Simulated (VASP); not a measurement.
These are PBEsol GGA, VASP's PBE PAW potentials (set 64) (plane waves; VASP 6.6.1) values and carry that method's errors.

Input for VASP

File KPOINTS:
```
Automatic mesh
0
Gamma
8 8 8
0 0 0
```

### INCAR
```
# general
SYSTEM  = CaGaSi
PREC    = Accurate
ENCUT   = 480
LREAL   = .False.
LASPH   = .True.

# electronic loop
EDIFF   = 1E-7
NELM    = 100
ALGO    = Normal
LMAXMIX = 4

# smearing
ISMEAR  = 1
SIGMA   = 0.1

# functional
GGA     = PS

# ions
IBRION  = 2
NSW     = 30
ISIF    = 2
EDIFFG  = -0.01

# output
LWAVE   = .False.
LCHARG  = .False.
```

### POSCAR
```
CaGaSi
1
    4.0995081079    -0.0307463108     0.0000000000
   -2.0763811396     3.5656512436     0.0000000000
    0.0000000000     0.0000000000     4.2878320418
Ca Ga Si
1 1 1
Direct
  0.6666670000   0.3333330000   0.0000000000
  0.0000000000   0.0000000000   0.5000000000
  0.3333330000   0.6666670000   0.5000000000
```

POTCAR, in this order: Ca_sv Ga_d Si (PBE.64 set). Program: vasp_std.

The resulting files:

OUTCAR:
```
 ion  position               nearest neighbor table
   1  0.667  0.333  0.000-
   2  0.000  0.000  0.500-   3 2.35   3 2.37   3 2.38
   3  0.333  0.667  0.500-   2 2.35   2 2.37   2 2.38
  LATTYP: Found a simple monoclinic cell.
 ALAT       =     4.0729099688
 B/A-ratio  =     1.0527686776
 C/A-ratio  =     1.0065588084
 COS(beta)  =    -0.4902045575
 Subroutine PRICEL returns:
 Original cell was already a primitive cell.
 Subroutine GETGRP returns: Found  2 space group operations
The static configuration has the point symmetry C_1h.
The dynamic configuration has the point symmetry C_1h.
 Subroutine INISYM returns: Found  2 space group operations
 Subroutine IBZKPT returns following result:
 Found    170 irreducible k-points:

 Following reciprocal coordinates:
            Coordinates               Weight
  0.000000  0.000000  0.000000      1.000000
  0.125000  0.000000  0.000000      2.000000
  0.250000  0.000000  0.000000      2.000000
  0.375000  0.000000  0.000000      2.000000
  0.500000  0.000000  0.000000      1.000000
...
```

File OSZICAR:
```
       N       E                     dE             d eps       ncg     rms          rms(c)
DAV:   1     0.178814119565E+03    0.17881E+03   -0.13215E+04  5781   0.192E+03
DAV:   2     0.480285954459E+00   -0.17833E+03   -0.17631E+03  5905   0.410E+02
DAV:   3    -0.125485282271E+02   -0.13029E+02   -0.12893E+02 10791   0.102E+02
DAV:   4    -0.128913957981E+02   -0.34287E+00   -0.34234E+00  7523   0.131E+01
DAV:   5    -0.129101397760E+02   -0.18744E-01   -0.18733E-01  9954   0.223E+00    0.502E+00
DAV:   6    -0.127553594168E+02    0.15478E+00   -0.38024E-01  7863   0.969E+00    0.289E+00
DAV:   7    -0.127160829951E+02    0.39276E-01   -0.92366E-02  8145   0.308E+00    0.577E-01
DAV:   8    -0.127134590553E+02    0.26239E-02   -0.12640E-02  8561   0.130E+00    0.814E-02
DAV:   9    -0.127134491531E+02    0.99022E-05   -0.67999E-04  8728   0.285E-01    0.535E-02
DAV:  10    -0.127134625580E+02   -0.13405E-04   -0.83682E-05  9852   0.922E-02    0.131E-02
DAV:  11    -0.127134615031E+02    0.10549E-05   -0.12808E-05  8414   0.229E-02    0.421E-03
DAV:  12    -0.127134617247E+02   -0.22158E-06   -0.87377E-07  7666   0.115E-02    0.144E-03
DAV:  13    -0.127134615922E+02    0.13249E-06   -0.17029E-07  5945   0.484E-03    0.180E-04
DAV:  14    -0.127134615776E+02    0.14529E-07   -0.12465E-08  4616   0.124E-03
   1 F= -.12713462E+02 E0= -.12713682E+02  d E =-.127135E+02
       N       E                     dE             d eps       ncg     rms          rms(c)
DAV:   1    -0.127139086565E+02   -0.44706E-03   -0.14649E-01  6052   0.252E+00    0.344E-02
DAV:   2    -0.127141804451E+02   -0.27179E-03   -0.29504E-03  8797   0.460E-01    0.192E-02
DAV:   3    -0.127141711266E+02    0.93185E-05   -0.56894E-05  8014   0.509E-02    0.854E-03
DAV:   4    -0.127141697704E+02    0.13562E-05   -0.96874E-06  8383   0.191E-02    0.281E-03
DAV:   5    -0.127141697247E+02    0.45706E-07   -0.94530E-07  7758   0.709E-03
   2 F= -.12714170E+02 E0= -.12714391E+02  d E =-.708147E-03
       N       E                     dE             d eps       ncg     rms          rms(c)
DAV:   1    -0.127141731250E+02   -0.33545E-05   -0.79530E-04  6070   0.185E-01    0.246E-03
DAV:   2    -0.127141744393E+02   -0.13144E-05   -0.14693E-05  7990   0.322E-02    0.147E-03
DAV:   3    -0.127141743783E+02    0.61051E-07   -0.42018E-07  7101   0.442E-03
   3 F= -.12714174E+02 E0= -.12714396E+02  d E =-.712801E-03
```

**OUTCAR**
```
------------------------ aborting loop because EDIFF is reached ----------------------------------------
  FORCE on cell =-STRESS in cart. coord.  units (eV):
  Direction    XX          YY          ZZ          XY          YZ          ZX
  --------------------------------------------------------------------------------------
  Total        0.0460524      0.0659523      0.0955616      0.3146592      0.0000000      0.0000000
  in kB        1.1823759      1.6932980      2.4535027      8.0787399      0.0000000      0.0000000
  external PRESSURE =       1.7763922 kB  Pullay stress =       0.0000000 kB
  volume of cell :       62.40
      direct lattice vectors                 reciprocal lattice vectors
     4.099508108 -0.030746311  0.000000000     0.245001741  0.142671551  0.000000000
    -2.076381140  3.565651244  0.000000000     0.002112629  0.281683921  0.000000000
     0.000000000  0.000000000  4.287832042     0.000000000  0.000000000  0.233218090
  FREE ENERGIE OF THE ION-ELECTRON SYSTEM (eV)
  ---------------------------------------------------
  free  energy   TOTEN  =       -12.7141743783 eV

  energy  without entropy=      -12.7148397142  energy(sigma->0) =      -12.71439616

 reached required accuracy - stopping structural energy minimisation
```
(Selected blocks of OUTCAR.)

CONTCAR:
```
CaGaSi
   1.00000000000000
     4.0995081079000002   -0.0307463108000000    0.0000000000000000
    -2.0763811396000000    3.5656512436000001    0.0000000000000000
     0.0000000000000000    0.0000000000000000    4.2878320417999998
  Ca              Ga              Si
     1     1     1
Direct
     0.6667948638851229    0.3333335161643184    0.0000000000000000
     0.0013333482038412    0.0000461100421692    0.5000000000000000
     0.3318717879110359    0.6666203737935124    0.5000000000000000
```

File OUTCAR:
```
 val. band max:        5.4169913574   @ k =   0.0000   0.2500   0.1250

 cond. band min:       5.4823613801   @ k =  -0.2500   0.2500   0.1250


 Fermi energy:         5.4533730463

 k-point     1 :       0.0000    0.0000    0.0000
  band No.  band energies     occupation
      1     -35.3300      2.00000
      2     -16.5157      2.00000
      3     -16.3981      2.00000
      4     -16.3955      2.00000
      5      -9.7965      2.00000
      6      -9.7952      2.00000
      7      -9.7612      2.00000
      8      -9.6834      2.00000
      9      -9.6833      2.00000
     10      -5.4988      2.00000
     11       3.5787      2.00000
     12       3.8725      2.00000
     13       4.0089      2.00000
     14       5.4886      0.44303
     15       5.8111     -0.00001
     16       7.9047      0.00000
     17       7.9772      0.00000

 k-point     2 :       0.1250    0.0000    0.0000
  band No.  band energies     occupation
      1     -35.3291      2.00000
      2     -16.5138      2.00000
      3     -16.4094      2.00000
      4     -16.4008      2.00000
      5      -9.8017      2.00000
      6      -9.7899      2.00000
      7      -9.7521      2.00000
      8      -9.6846      2.00000
      9      -9.6840      2.00000
     10      -5.3184      2.00000
     11       2.6517      2.00000
     12       3.6369      2.00000
     13       3.6457      2.00000
     14       5.5598     -0.06113
     15       6.6418     -0.00000
     16       7.8878      0.00000
     17       8.2310      0.00000

 k-point     3 :       0.2500    0.0000    0.0000
  band No.  band energies     occupation
      1     -35.3269      2.00000
      2     -16.5091      2.00000
      3     -16.4421      2.00000
      4     -16.4084      2.00000
      5      -9.8120      2.00000
      6      -9.7771      2.00000
      7      -9.7332      2.00000
      8      -9.6874      2.00000
      9      -9.6855      2.00000
     10      -4.7866      2.00000
     11       0.7898      2.00000
...
```

The structure comes from a computed database's CaGaSi entry (P-6m2); how it stands against other phases isn't given here. This cell was strained or had an atom moved on purpose. Symmetry was kept, so distortions that lower it aren't found. The electron count is odd and the run is not spin-polarised, which forces a metal.
